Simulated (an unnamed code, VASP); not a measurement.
# SnSe2 in two plane-wave programs

One calculation is typed for both programs; each brings its own data sets. How far apart do they land? The cell is taken from a series of runs on this material, whose earlier steps may have relaxed, scaled, displaced or heated it; both programs get it as it stands.

Method: plane waves, with VASP 6.6.1 beside it; PBE, in the unnamed code.

### Step 1. Starting point

The cell holds 3 atoms: 1 Sn and 2 Se. Its edges and angles: a = 3.868 Å, b = 4.014 Å, c = 29.927 Å, α = 90.0°, β = 90.0°, γ = 118.8°. Vacuum lies along c.

### Step 2. The unnamed code: zone-centre phonons, PBE

The unnamed code runs on its PAW soft_1 files.

Second derivatives magnify differences that forces hide, and they need a tight electronic threshold.

File input.yaml:

```yaml
crystal:
  lattice:
    - [3.8683279779, 0.0, 0.0]
    - [-1.9341639889, 3.517573814, 0.0]
    - [0.0, 0.0, 29.9272]
  atoms:
    - { symbol: Sn, position: [0.0, 0.0, 0.3341441899] }
    - { symbol: Se, position: [0.334071182, 0.6681423639, 0.386404183] }
    - { symbol: Se, position: [0.665928818, 0.3318576361, 0.2818841968] }
  periodic: [true, true, false]
kpoints:
  mp_grid: { grid: [9, 9, 1] }
hamiltonian:
  xc: pbe
  pseudopotentials: { kind: paw, paw: { folder: soft_1 } }
scf:
  occupations: { method: fixed }
output:
  eigenvalues: true
phonons:
  method: dfpt
```

On the command line:

```
dft run input.yaml --threads 4 --pin off --max-ram 16384MiB --backend cpu --events-out ev --progress --plain --runs-dir out
```

Numbers of over 12 decimals in the logs are rounded to 6 here.

The program printed:

```text
Warning: crystal.symmetry: narrowed to the stabiliser of the run's FFT grids — unitary ops 4 → 2. A phonons.method: dfpt run fills in the rows of the dynamical matrix that it does not solve by its symmetry operations, which is exact only for operations that map its FFT grids onto themselves: filled in by any other, the frequencies could depend on the order in which like atoms are typed, or, by more than the grids' own error, on where the crystal sits among the grids' points. Excluded: 2 operations. The run can therefore solve more perturbations, solve them on more k-points, or both, and cost more. [rest of the remark cut]
Engine: dft, aarch64-unknown-linux-gnu
Pseudopotentials: kind: paw
Pseudopotential: Sn, paw, valence charge 14, recommended cutoff 420 eV (normal), soft_1/Sn.paw
Pseudopotential: Se, paw, valence charge 16, recommended cutoff 420 eV (normal), soft_1/Se.paw
Functional definition: PBE
  parameter kappa = 0.804
  parameter beta = 0.066725
  exchange = pbe_x(kappa = kappa, mu = beta*pi^2/3)
  correlation = pbe_c(beta = beta)
Crystal: 3 atoms, lattice volume = 407.223 Å³
Basis set: ecut = 420 eV, 8033 PW (Γ), exchange–correlation on 54×54×432 points (8 copies of the dense FFT grid, shifted against one another)
Bands: 28, of which v1, the nominal top of the filled ones, is band 23 counted from 1 (22 counted from 0)
Symmetry: 4 space group operations
k-points: 25 of 81 (irreducible under 2 space group operations, time reversal used)
Non-local potential: Sn, projectors of the file, l = 0: 2, l = 1: 2, l = 2: 2, l = 3: 1
Non-local potential: Se, projectors of the file, l = 0: 2, l = 1: 2, l = 2: 3, l = 3: 1
PAW form: soft (Blöchl's): semilocal exchange-correlation on the pseudo side does not see the compensation charge
PAW one-centre angular grid: Sn, 590 points (default); XC on 64 Gauss nodes
PAW one-centre angular grid: Se, 590 points (default); XC on 64 Gauss nodes
Initial density: superposition of atomic densities (neutral atoms: chi_scale 0, normalization atom)
Initial wavefunctions: pseudopotential atomic-orbital guess
Functional: x = pbe(κ = 0.804, μ = 0.219515), c = pbe(β = 0.066725)
iter 1 solved again at ethr=2.44e-3 eV; its pass at ethr=3.10e-3 eV (dr2=1.12e0 eV) is discarded
SCF iter   1: F=—  HF=-16963.733374 eV  |F-HF|=—  |Δ(HF+E_count)|=         —  Δρ=1.31e-2  dr2=1.13e0  ethr=2.44e-3  ⟨swp⟩=1.3  Hψ=3776  notcnv=0  defer=66
preconditioner: auto → Resta (q_TF=auto, 1.897 Å⁻¹)  ε∞=1.6  [insulator: Δε(μ)=1.048 eV  Ē_g=9.818 eV  n_scr=44 (ndim 8)  ℏωp=7.4 eV  f_vac=0.769  ε∞_Penn≈1.6  vacuum switching on, ρ_ref=7.0e-3 e/Å³]
SCF iter   2: F=—  HF=-16963.446619 eV  |F-HF|=—  |Δ(HF+E_count)|=   2.87e-1  Δρ=5.71e-3  dr2=1.41e-1  ethr=2.44e-3  ⟨swp⟩=4.2  Hψ=1209  notcnv=0  defer=73
SCF iter   3: F=—  HF=-16963.429476 eV  |F-HF|=—  |Δ(HF+E_count)|=   1.71e-2  Δρ=2.88e-3  dr2=2.90e-2  ethr=3.07e-4  ⟨swp⟩=4.0  Hψ=1501  notcnv=0  defer=74
SCF iter   4: F=—  HF=-16963.428774 eV  |F-HF|=—  |Δ(HF+E_count)|=   7.02e-4  Δρ=6.81e-4  dr2=1.64e-3  ethr=6.30e-5  ⟨swp⟩=3.2  Hψ=988  notcnv=0  defer=75
SCF iter   5: F=—  HF=-16963.429012 eV  |F-HF|=—  |Δ(HF+E_count)|=   2.38e-4  Δρ=1.22e-4  dr2=6.78e-5  ethr=3.57e-6  ⟨swp⟩=3.1  Hψ=1143  notcnv=0  defer=75
SCF iter   6: F=—  HF=-16963.429039 eV  |F-HF|=—  |Δ(HF+E_count)|=   2.73e-5  Δρ=3.73e-5  dr2=4.71e-6  ethr=1.47e-7  ⟨swp⟩=3.5  Hψ=1331  notcnv=0  defer=75
SCF iter   7: F=—  HF=-16963.429043 eV  |F-HF|=—  |Δ(HF+E_count)|=   3.38e-6  Δρ=1.01e-5  dr2=2.57e-7  ethr=1.02e-8  ⟨swp⟩=3.4  Hψ=1312  notcnv=0  defer=75
SCF iter   8: F=—  HF=-16963.429083 eV  |F-HF|=—  |Δ(HF+E_count)|=   4.06e-5  Δρ=1.37e-6  dr2=4.89e-9  ethr=5.58e-10  ⟨swp⟩=3.2  Hψ=1551  notcnv=0  defer=75
SCF iter   9: F=—  HF=-16963.429083 eV  |F-HF|=—  |Δ(HF+E_count)|=   1.34e-8  Δρ=2.52e-7  dr2=5.09e-10  ethr=1.06e-11  ⟨swp⟩=3.0  Hψ=1406  notcnv=0  defer=75
SCF iter  10: F=-16963.429083 eV  HF=-16963.429083 eV  |F-HF|=1.42e-10  |Δ(HF+E_count)|=   1.13e-9  Δρ=5.78e-8  dr2=1.89e-11  ethr=1.00e-12  ⟨swp⟩=27.9  Hψ=6997  notcnv=0
SCF 1 converged in 10 iterations: F = -16963.429083 eV  dr2 = 1.89e-11
  greatest PAW one-centre occupation: 1.000 electrons in one spin orbital (limit 2), on the Se atom at site 2 (counted from 0), in its partial waves of l = 2
DFPT response loops at Γ: preconditioner auto → none (the input reference at scf.mixing.eps_inf says where Resta's filter doesn't serve); β = 0.50; Broyden in place of MSR1
SCF converged after 10 iterations
Free energy (F): -16963.429083 eV
Harris-Foulkes:  -16963.429083 eV  (|F-HF|=1.42e-10)
Internal energy: -16963.429083 eV  (E = F + TS)
E sigma→0 (E₀):  -16963.429083 eV
Fermi energy:    -6.143589 eV
--- Per-component energies (eV) ---
  E_band       = -1501.734443
  E_kinetic    = 387.044027
  E_local      = -89307.789294  (includes V_loc(G=0)·N_el)
  E_nonlocal   = -563.656120
  E_hartree    = 44472.170483
  E_xc         = -294.009196
  E_vxc        = -258.349848  (∫ρ·V_xc dr)
  E_paw        = -8631.806623  (= ΣΔE_a)
  E_vpaw       = -703.323996  (= ΣTr[D̂ρ^β])
  E_aug_tail   = -0.000454  (compensation charges beyond the density's cutoff)
  E_ewald      = 36974.618093
  E_smearing   = -0.000000  (= −TS)
  E_closure    = -0.000000  (closes the sum)
  Σ components = -16963.429083   (vs F -16963.429083, Δ=0.00e0)
--- Band table (eV; the first three rows and the last of 25) ---
  k-point 0: bands = [... 19 lower, -6.6857, -6.6593, -6.4882, -6.2494, -4.8985, -3.4205, -1.9099 (-1.9099°), -1.5346, ... 1 higher]
  k-point 1: bands = [... 19 lower, -6.9926, -6.9591, -6.7574, -6.1524, -4.3905, -2.6528, -2.1013, -1.3032, ... 1 higher]
  k-point 2: bands = [... 19 lower, -7.7373, -7.4393, -6.7184, -6.1436, -4.2839, -2.1754, -1.1911 (-1.1911°), -0.8030, ... 1 higher]
  k-point 24: bands = [... 19 lower, -9.1144, -7.9497, -7.1122, -6.4773, -4.4429, -1.5876, -0.7219, -0.5555, ... 1 higher]
  ° read free of the cell's end (the report's vacuum.weakly_bound_levels)
--- Phonons (Γ-DFPT): 9 representative perturbations + reference, on 25 of 81 k-points (Σ response iterations 31) ---
  ASR residual: 5.431e-5 → 0.000e0 eV/Å²; symmetrization residual: 3.395e-5 eV/Å²
  The last average, over the group as it would stand without the narrowing to the FFT grids, took up to 6.470e-6 eV/Å² of the zone centre's force constants
  ASR residual per site (eV/Å²): 5.30e-5 5.43e-5 4.60e-5
  Γ frequencies (cm⁻¹): 0.00 0.00 0.00 101.13 104.61 115.52 140.29 167.81 237.01
  non-analytic LO–TO correction: not included (Born effective charges unavailable; polar crystals: no LO–TO splitting at Γ)
```

It took 63 s on 4 threads of Arm Neoverse V2, shared host; peak memory 1.4 GiB.

Reading the cycles: dr2 is the Hartree energy of the density residual (eV), the measure of convergence; HF is the Harris–Foulkes estimate of the energy, which meets the free energy F at convergence.

[end of part 1 of 2]

[Lines on the potential files, build, host, timing and source positions are cut from VASP's logs without a mark.]

[Logs are printed without paths, hosts, clocks, repeated set-up lines and the standing remarks that a program may print on its own settings, such as how far it seeks lower states.]

[Hosts, paths, dates, database ids (printed as entryN), source tags and the programs' standing remarks are cut or masked in the printed files.]

[VASP runs that did not converge can be left out without a line of their own.]
